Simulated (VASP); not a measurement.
OSZICAR of a VASP run on WSe2 (2H layered):

File OSZICAR:
```
       N       E                     dE             d eps       ncg     rms          rms(c)
DAV:   1     0.520119221463E+03    0.52012E+03   -0.28421E+04  1344   0.168E+03
DAV:   2    -0.535646967253E+01   -0.52548E+03   -0.51359E+03  1401   0.456E+02
DAV:   3    -0.401869083358E+02   -0.34830E+02   -0.33960E+02  1537   0.102E+02
DAV:   4    -0.410436302957E+02   -0.85672E+00   -0.84946E+00  1516   0.152E+01
DAV:   5    -0.410575007419E+02   -0.13870E-01   -0.13858E-01  1532   0.191E+00    0.396E+01
DAV:   6    -0.399710191666E+02    0.10865E+01   -0.34915E+00  1586   0.121E+01    0.172E+01
DAV:   7    -0.397821153567E+02    0.18890E+00   -0.21012E+00  1481   0.650E+00    0.447E+00
DAV:   8    -0.396986510051E+02    0.83464E-01   -0.52296E-01  1510   0.398E+00    0.136E+00
DAV:   9    -0.396983951440E+02    0.25586E-03   -0.33142E-02  1548   0.976E-01    0.822E-01
DAV:  10    -0.396966716039E+02    0.17235E-02   -0.15066E-02  1563   0.798E-01    0.165E-01
DAV:  11    -0.396966516068E+02    0.19997E-04   -0.10270E-03  1528   0.212E-01    0.804E-02
DAV:  12    -0.396966360669E+02    0.15540E-04   -0.78204E-05  1557   0.516E-02    0.202E-02
DAV:  13    -0.396966392451E+02   -0.31782E-05   -0.81040E-06  1306   0.165E-02    0.639E-03
DAV:  14    -0.396966391048E+02    0.14032E-06   -0.30487E-07   914   0.467E-03
   1 F= -.14218148E+02 E0= -.14217956E+02  d E =-.142181E+02
```

### Question
Which electronic solver shows in the log?

### Answer
It is blocked Davidson (ALGO = Normal, or the opening steps of other solvers). The INCAR had ALGO = Normal.

### Question
Can the final energy be trusted as converged?

### Answer
The calculation finished and met its thresholds. It stopped with EDIFF = 1E-6, NELM = 100, NSW = 40 and EDIFFG = -0.02 after 1 ionic step (PBE GGA, plane waves, VASP's PBE PAW potentials (set 64)). Without a dispersion term in the relaxation, distances and binding between the weakly bound layers, chains or molecules are unreliable, and so is what depends on them.

The compound is WSe2 in the 2H layered structure. This run is itself a relaxation under an external pressure of 45 GPa (PSTRESS = 450), so F in the last line is the enthalpy E + PV. The electronic energy is that of the last DAV line, -39.697 eV.
